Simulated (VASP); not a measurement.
Level of theory: LDA (Ceperley-Alder, Perdew-Zunger), VASP's LDA PAW potentials (set 64) (plane waves; VASP).

VASP input:

File POSCAR:
```
NbN
1
    0.0000000000     2.1556459359     2.1556459359
    2.1556459359     0.0000000000     2.1556459359
    2.1556459359     2.1556459359     0.0000000000
Nb N
1 1
Direct
  0.0000000000   0.0000000000   0.0000000000
  0.5000000000   0.5000000000   0.5000000000
```

### INCAR
```
! general
SYSTEM  = NbN
PREC    = Accurate
ENCUT   = 520
LREAL   = .FALSE.
LASPH   = .TRUE.

! electronic loop
EDIFF   = 1E-7
NELM    = 100
ALGO    = Normal
LMAXMIX = 4

! smearing
ISMEAR  = 1
SIGMA   = 0.1

! ions
ISIF    = 2

! output
LWAVE   = .FALSE.
LCHARG  = .FALSE.
```

**KPOINTS**
```
Automatic
0
Gamma
 14 14 14
0 0 0
```

POTCAR, in this order: Nb_sv N (LDA.64 set). Program: vasp_std.

Problem. What does the run give for the energy per atom (σ→0), pressure, band gap (on the k-mesh)?

Solution. 
```json
{
 "energy per atom (σ→0)": "-11.409 eV/atom",
 "band gap (on the k-mesh)": "none (metal, semimetal or under 0.01 eV)",
 "pressure": "11.55 GPa"
}
```

File OSZICAR:
```
...
DAV:   8    -0.228205587853E+02    0.20786E-01   -0.15103E-01  3708   0.408E+00    0.817E-01
DAV:   9    -0.228176102390E+02    0.29485E-02   -0.28594E-02  3621   0.161E+00    0.439E-01
DAV:  10    -0.228175177322E+02    0.92507E-04   -0.23206E-03  4574   0.539E-01    0.156E-01
DAV:  11    -0.228174458919E+02    0.71840E-04   -0.42024E-04  3582   0.211E-01    0.327E-02
DAV:  12    -0.228174453936E+02    0.49822E-06   -0.23858E-05  3406   0.565E-02    0.880E-03
DAV:  13    -0.228174450158E+02    0.37780E-06   -0.23840E-06  4412   0.191E-02    0.604E-03
DAV:  14    -0.228174450122E+02    0.36625E-08   -0.21672E-07  2438   0.679E-03
   1 F= -.22817445E+02 E0= -.22817199E+02  d E =-.739012E-03
```

The compound is NbN in the rock salt structure, the cubic δ form, which competes with hexagonal ones. This cell is one point of a volume scan, at 0.97 of the reference volume. VASP warned that the highest band is occupied, so more bands are needed.
